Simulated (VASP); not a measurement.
Calculation: PBEsol GGA, VASP's PBE PAW potentials (set 64) (plane waves; VASP 6.6.1).

Gaps are without spin-orbit coupling.

Q: Order these relaxed crystals by band gap, smallest first: CaCl2, Pnnm (58); PbSe, Fm-3m (225); BeTe, F-43m (216); Te2W, P6_3/mmc (194).

A: PbSe, Fm-3m (225) (0.17 eV), Te2W, P6_3/mmc (194) (0.76 eV), BeTe, F-43m (216) (1.83 eV), CaCl2, Pnnm (58) (5.34 eV)
